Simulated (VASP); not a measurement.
Wanted: the native input for a VASP 6.6.1 run.

* Task: single point
* Functional: revPBE
* Potentials or basis: VASP PAW PBE potentials, release 64 (Si)
* Cutoff: 520 eV
* k mesh: 9 × 9 × 14
* Occupations: fermi-dirac, width 0.1 eV
* Spin: no spin polarisation
* Dipole correction: no
* Further INCAR settings: ALGO = Normal; EDIFF = 1e-06; NBANDS = 13

The structure of Si lies in POSCAR:

```
Si
1.0
    4.4284967534      0.0000000000      0.0000000000
   -2.2142483767      3.8351906890      0.0000000000
    0.0000000000      0.0000000000      2.5355002148
Si
3
Direct
    1.0000000000      0.0000000000      0.0000000000
    0.3333333333      0.6666666667      0.5000000000
    0.6666666667      0.3333333333      0.5000000000
```

This cell differs from its parent crystal: volume scaled by 0.96.

One way to write it, as run:

INCAR

```
PREC     = Accurate       # precision mode
ENCUT    = 520            # plane-wave cutoff, eV
EDIFF    = 1E-6           # SCF threshold, eV
ISMEAR   = -1             # smearing method
SIGMA    = 0.1            # smearing width, eV
LREAL    = F              # projectors in reciprocal space
LASPH    = T              # aspherical terms in the spheres
NELM     = 80             # most SCF steps
ALGO     = Normal         # electronic algorithm
ISIF     = 2              # what is computed and relaxed
LWAVE    = F              # write WAVECAR
LCHARG   = F              # write CHGCAR
GGA      = RE             # functional
NBANDS   = 13             # bands
```

KPOINTS

```
Automatic mesh
0
Gamma
  9 9 14
```

Potentials or basis: VASP PAW PBE potentials, release 64 (Si).

Command:

```console
$ cat potpaw_PBE.64/Si/POTCAR > POTCAR
$ mpirun -np 1 vasp_std > vasp.out
```

Results of the run:

| Quantity | Value |
| --- | --- |
| Pressure | 3.7 GPa |
| Band gap on the k mesh | zero (band 6 reaches 12.94 eV, above the bottom of band 7 at 5.76 eV) |

Caveat: the PAW data sets were made with another functional, which shifts forces and pressure a little.

Run time: 31 s on 1 thread of Intel Xeon 6975P-C (shared host), peak memory 0.18 GiB.
